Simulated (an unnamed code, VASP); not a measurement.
**Two plane-wave programs on TaGaMo3**

The input INCAR:

```
SYSTEM = TaGaMo3
PREC = Accurate
ENCUT = 600
EDIFF = 1E-6
ISMEAR = 0
SIGMA = 0.1
LREAL = .FALSE.
LASPH = .TRUE.
NELM = 100
ALGO = Fast
ISIF = 3
LWAVE = .FALSE.
LCHARG = .FALSE.
GGA = PE
IBRION = 2
NSW = 90
EDIFFG = -0.04
```

The input KPOINTS:

```
Automatic mesh
0
G
  4 4 4
  0 0 0
```

Contents of POSCAR:

```
TaGaMo3
1.0
    4.3103245600      0.0000000000      0.0000000000
    0.0000000000      4.3103245600      0.0000000000
    0.0000000000      0.0000000000      4.3103245600
Ta Ga Mo
1 1 3
Direct
    0.0000000000      0.0000000000      0.0000000000
    0.5000000000      0.5000000000      0.5000000000
    0.0000000000      0.5000000000      0.5000000000
    0.5000000000      0.0000000000      0.5000000000
    0.5000000000      0.5000000000      0.0000000000
```

Input for the unnamed code:

```yaml
crystal:
  lattice:
    - [4.31032456, 0.0, 0.0]
    - [0.0, 4.31032456, 0.0]
    - [0.0, 0.0, 4.31032456]
  atoms:
    - { symbol: Ta, position: [0.0, 0.0, 0.0] }
    - { symbol: Ga, position: [0.5, 0.5, 0.5] }
    - { symbol: Mo, position: [0.0, 0.5, 0.5] }
    - { symbol: Mo, position: [0.5, 0.0, 0.5] }
    - { symbol: Mo, position: [0.5, 0.5, 0.0] }
basis:
  ecutwfc: 420
kpoints:
  mp_grid: { grid: [4, 4, 4] }
hamiltonian:
  xc: pbe
scf:
  occupations: { method: gaussian, width: 0.1 }
  lower_state_search: "off"
output:
  forces: true
  stress: true
  eigenvalues: true
relax:
  adjacent_minimum: "off"
  f_tol: 0.04
  max_steps: 70
  cell: { stress_tol: 0.4 }
```

Change from the starting cell: species swapped into the CeBPd3 type (Pm-3m, No. 221).

Alike in both runs: task relaxation of cell and atoms; functional PBE; k mesh 4 × 4 × 4; occupations gaussian, width 0.1 eV; no spin polarisation.

|  | VASP | unnamed code |
| --- | --- | --- |
| version | VASP 6.6.1 | unnamed code |
| potentials or method | VASP PAW PBE potentials, release 64 (Ta_pv, Ga_d, Mo_sv) | scalar-relativistic, plane waves, PAW |
| plane-wave cutoff (eV) | 600 | 420 |
| valence electrons in the cell | 66 | 68 |

|  | VASP | unnamed code | unnamed code less VASP |
| --- | --- | --- | --- |
| gap on the k mesh at the Fermi level, each at its own relaxed structure (eV) | none | none | - |
| relaxed volume (Å³/atom) | 18.94 | 18.86 | -0.075 |
| relaxed cell length with the largest relative difference (Å) | 4.558 | 4.552 | -0.0060 |
| energy change over the relaxation (meV/atom) | -319 | -303 | +16.2 |

A gap of «none» marks a metal or a gap that the smearing closes. The two sets of potentials don't hold the same shells in valence.

Caveats: the k mesh is coarse (spacing up to 0.36 Å⁻¹), so the values aren't converged; the volume moved by over 15 % (VASP). Spin-orbit coupling is left out, which matters for the levels of Ta.

Run times:

|  | unnamed code | VASP |
| --- | --- | --- |
| wall time | 16 s | not given |
| run on | 1 thread | 1 core |
| processor | Intel Xeon Platinum 8259CL (Skylake/Cascade Lake) | Intel Xeon 6975P-C (Granite Rapids) |
| launch command | `dft run input.yaml --threads 1 --pin off --max-ram 2560MiB --backend cpu --events-out ev --progress --plain --runs-dir out` | `mpirun -np 1 vasp_std > vasp.out` |

Each time is that of a single run on a shared host, so it is rough. The unnamed code's time covers its whole relaxation, of 5 steps. The unnamed code was a development build. These times show the scale of the cost.
